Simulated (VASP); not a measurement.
# Ag8Sn in VASP: single point with PBE+D3(BJ)

Aim: the single point of Ag8Sn with PBE+D3(BJ).

All numbers are computed with VASP 6.6.1; they aren't measurements. Logs are shortened: lines on timing, memory, paths and dates and some standing lists are left out, and cuts for length are marked.

## 1. The cell of the first run

The cell holds a slab with vacuum, 9 atoms: a = 5.784 Å, b = 2.892 Å, c = 25.644 Å, α = 90.00°, β = 90.00°, γ = 90.00°.

## 2. Single point, PBE+D3(BJ)

File INCAR:

```
SYSTEM = Ag8Sn
  ALGO = Normal
  DIPOL = 0.5 0.5 0.475
  EDIFF = 1E-7
  ENCUT = 520
  GGA = PE
  IDIPOL = 3
  ISIF = 2
  ISMEAR = -1
  IVDW = 12
  LASPH = .True.
  LCHARG = .False.
  LDIPOL = .True.
  LREAL = .False.
  LWAVE = .False.
  NBANDS = 61
  NELM = 80
  PREC = Accurate
  SIGMA = 0.1
```

File KPOINTS:

```
k-points
0
Gamma
  5 10 1
  0 0 0
```

File POSCAR:

```
Ag8Sn
1.0
    5.7841334701      0.0000000000      0.0000000000
    0.0000000000      2.8920667351      0.0000000000
    0.0000000000      0.0000000000     25.6444245356
Ag Sn
8 1
Direct
    0.2500000000      0.5000000000      0.3314560632
    0.7500000000      0.5000000000      0.3314560632
    0.0000000000      0.0000000000      0.4112004925
    0.5000000000      0.0000000000      0.4112004925
    0.2500000000      0.5000000000      0.4911243162
    0.7500000000      0.5000000000      0.4906976524
   -0.0067213595      0.0000000000      0.5713706620
    0.5067213595      0.0000000000      0.5713706620
    0.2500000000      0.0000000000      0.6632856822
```

Potentials or basis: VASP PAW PBE potentials, release 64 (Ag, Sn_d).

Run with:

```console
$ cat potpaw_PBE.64/Ag/POTCAR potpaw_PBE.64/Sn_d/POTCAR > POTCAR
$ mpirun -np 1 vasp_std > vasp.out
```

OUTCAR:

```text
SYSTEM = Ag8Sn
   EDIFF = 1E-7
   ENCUT = 520
   GGA = PE
   ISIF = 2
   ISMEAR = -1
   IVDW = 12
   LASPH = .True.
   LREAL = .False.
   NELM = 80
   PREC = Accurate
 IVDW          = 12

 ion  position               nearest neighbor table
   1  0.250  0.500  0.331-   3 2.89   4 2.89   3 2.89   4 2.89   2 2.89   2 2.89
   2  0.750  0.500  0.331-   3 2.89   4 2.89   3 2.89   4 2.89   1 2.89   1 2.89
   3  0.000  0.000  0.411-   6 2.89   6 2.89   1 2.89   1 2.89   2 2.89   2 2.89   4 2.89   4 2.89
                             5 2.90   5 2.90
   4  0.500  0.000  0.411-   6 2.89   6 2.89   1 2.89   1 2.89   2 2.89   2 2.89   3 2.89   3 2.89
                             5 2.90   5 2.90
   5  0.250  0.500  0.491-   6 2.89   6 2.89   3 2.90   3 2.90   4 2.90   4 2.90   8 2.92   7 2.92
                             8 2.92   7 2.92
   6  0.750  0.500  0.491-   3 2.89   4 2.89   3 2.89   4 2.89   7 2.89   8 2.89   7 2.89   8 2.89
                             5 2.89   5 2.89
   7  0.993  0.000  0.571-   9 2.79   8 2.81   6 2.89   6 2.89   5 2.92   5 2.92   8 2.97
   8  0.507  0.000  0.571-   9 2.79   7 2.81   6 2.89   6 2.89   5 2.92   5 2.92   7 2.97
   9  0.250  0.000  0.663-   7 2.79   8 2.79

  LATTYP: Found a simple orthorhombic cell.
 ALAT       =     2.8920667351
 B/A-ratio  =     2.0000000000
 C/A-ratio  =     8.8671620970

  Lattice vectors:

 A1 = (   0.0000000000,  -2.8920667351,   0.0000000000)
 A2 = (   5.7841334701,   0.0000000000,   0.0000000000)
 A3 = (   0.0000000000,   0.0000000000,  25.6444245356)

Analysis of symmetry for initial positions (statically):
=====================================================================
 Subroutine PRICEL returns:
 Original cell was already a primitive cell.

 Routine SETGRP: Setting up the symmetry group for a
 simple orthorhombic supercell.

 Subroutine GETGRP returns: Found  4 space group operations
 (whereof  2 operations were pure point group operations)
 out of a pool of  8 trial point group operations.

The static configuration has the point symmetry C_1h.
 The point group associated with its full space group is C_2v.

Analysis of symmetry for dynamics (positions and initial velocities):
=====================================================================
 Subroutine PRICEL returns:
 Original cell was already a primitive cell.

 Routine SETGRP: Setting up the symmetry group for a
 simple orthorhombic supercell.

 Subroutine GETGRP returns: Found  4 space group operations
 (whereof  2 operations were pure point group operations)
 out of a pool of  8 trial point group operations.

The dynamic configuration has the point symmetry C_1h.
 The point group associated with its full space group is C_2v.
[... 122 lines left out ...]
   EFERMI_NEDOS =   21; number of points for ismear=-14 and -15
   IALGO  =     38    algorithm
   IMIX   =      4    mixing-type and parameters
     AMIX     =   0.40;   BMIX     =  1.00
     AMIX_MAG =   1.60;   BMIX_MAG =  1.00
  volume/ion in A,a.u.               =      47.66       321.66
  Fermi-wavevector in a.u.,A,eV,Ry     =   1.014211  1.916581 13.995282  1.028624
  Thomas-Fermi vector in A             =   2.147425
   LORBIT       =      0    0 simple, 1 ext, 2 COOP (PROOUT), +10 PAW based schemes
   GGA     = PE    functional components
   LHFCALC =     F    Hartree Fock is set to
   AEXX    =    0.0000 exact exchange contribution
   IVDW    =    12    specifies the selected vdW correction
   LEPSILON=     F    determine dielectric tensor
   LRPA    =     F    only Hartree local field effects (RPA)
 non-spin polarized calculation
  energy-cutoff  :      520.00
  volume of cell :      428.98
 maximum number of plane-waves:     11618
 NGX is ok and might be reduce to    48
   NGX = 21   NGY = 11   NGZ = 95

 dipolmoment           0.000000      0.000000      0.000687 electrons x Angstroem

 number of electron     101.9999989 magnetization

 dipolmoment           0.000000      0.000000     -0.010091 electrons x Angstroem

 Free energy of the ion-electron system (eV)
  ---------------------------------------------------
  ext. energy  EPLUGINS =         0.00000000
  ---------------------------------------------------
  free energy    TOTEN  =       -23.83519471 eV

  energy without entropy =      -23.74749661  energy(sigma->0) =      -23.79134566

 E-fermi :   0.5855     XC(G=0):  -5.2922

 val. band max:        0.4604726812   @ k =   0.0000   0.0000   0.0000
 cond. band min:       0.6076729368   @ k =   0.2000   0.2000   0.0000
 fundamental gap:      0.1472002555
 Fermi energy:         0.5855298321

 k-point     1 :       0.0000    0.0000    0.0000
  band No.  band energies     occupation
      1     -20.9605      2.00000
      2     -20.7078      2.00000
      3     -20.6915      2.00000
      4     -20.5573      2.00000
      5     -20.5456      2.00000
      6      -8.1670      2.00000
[... 1141 lines left out ...]
     60       5.3576      0.00000
     61       6.0994      0.00000

------------------------ aborting loop because EDIFF is reached ----------------------------------------

 vacuum level on the upper side and lower side of the slab       (xc-potential included)        -0.063         0.042

 Edisp (eV)   -3.85139

 E8    (eV) :    -1.7528

  FORCE on cell =-STRESS in cart. coord.  units (eV):
  Direction    XX          YY          ZZ          XY          YZ          ZX
  --------------------------------------------------------------------------------------
  -------------------------------------------------------------------------------------
  Total      -2.32544    -3.22131    -0.26851     0.00000     0.00000     0.00000
  in kB      -8.68514   -12.03106    -1.00283     0.00000     0.00000     0.00000
  external pressure =       -7.24 kB  Pullay stress =        0.00 kB

 VOLUME and BASIS-vectors are now :
 -----------------------------------------------------------------------------
  energy-cutoff  :      520.00
  volume of cell :      428.98
      direct lattice vectors                 reciprocal lattice vectors
     5.784133470  0.000000000  0.000000000     0.172886744  0.000000000  0.000000000
     0.000000000  2.892066735  0.000000000     0.000000000  0.345773487  0.000000000
     0.000000000  0.000000000 25.644424536     0.000000000  0.000000000  0.038994831

 POSITION                                       TOTAL-FORCE (eV/Angst)
 -----------------------------------------------------------------------------------
      1.44603      1.44603      8.50000         0.000000      0.000000      0.033792
      4.33810      1.44603      8.50000         0.000000      0.000000      0.040865
      0.00000      0.00000     10.54500        -0.005306      0.000000     -0.035343
      2.89207      0.00000     10.54500         0.005306      0.000000     -0.035343
      1.44603      1.44603     12.59460         0.000000      0.000000     -0.010147
      4.33810      1.44603     12.58366         0.000000      0.000000      0.011774
      5.74526      0.00000     14.65247        -0.015482      0.000000     -0.005871
      2.93094      0.00000     14.65247         0.015482      0.000000     -0.005871
      1.44603      0.00000     17.00958         0.000000      0.000000      0.006144
 -----------------------------------------------------------------------------------
    total drift:                               -0.000000      0.000000      0.001175

  FREE ENERGIE OF THE ION-ELECTRON SYSTEM (eV)
  ---------------------------------------------------
  free  energy   TOTEN  =       -27.6865832951 eV

  energy  without entropy=      -27.5988851879  energy(sigma->0) =      -27.64273424

 vacuum level on the upper side and lower side of the slab         4.735         4.842
```

Run time: 26 min. Hardware: 1 thread of AMD EPYC 7R43 (Zen 3), shared host; peak memory 0.64 GiB.

What came out:

| Quantity | Value |
| --- | --- |
| Free energy | -27.6866 eV |
| Largest force | 0.041 eV/Å |
| Band gap on the k mesh | zero (bands 51 and 52 overlap by 3.00 eV) |
| Dispersion energy per atom | -0.428 eV |

Forces in eV/Å, atoms in the order of the input:
```
Ag   0.000  0.000  0.034
Ag   0.000  0.000  0.041
Ag  -0.005  0.000 -0.035
Ag   0.005  0.000 -0.035
Ag   0.000  0.000 -0.010
Ag   0.000  0.000  0.012
Ag  -0.015  0.000 -0.006
Ag   0.015  0.000 -0.006
Sn   0.000  0.000  0.006
```

Levels at points of the mesh, in eV from the Fermi level:
```tsv
k point	band 47	band 48	band 49	band 50	band 51	band 52	band 53	band 54	band 55	band 56
(0.00, 0.00, 0.00)	-2.98	-2.97	-2.79	-1.20	-0.81	-0.52	-0.47	-0.13	0.14	0.98
(0.00, 0.50, 0.00)	-2.41	-0.52	-0.47	0.13	0.39	1.46	2.33	2.43	2.51	2.88
```

Caveat: spin-orbit coupling is left out, which moves the levels of the heavy elements.

The gap in the log of VASP goes by the Fermi energy; the results here count the filled bands.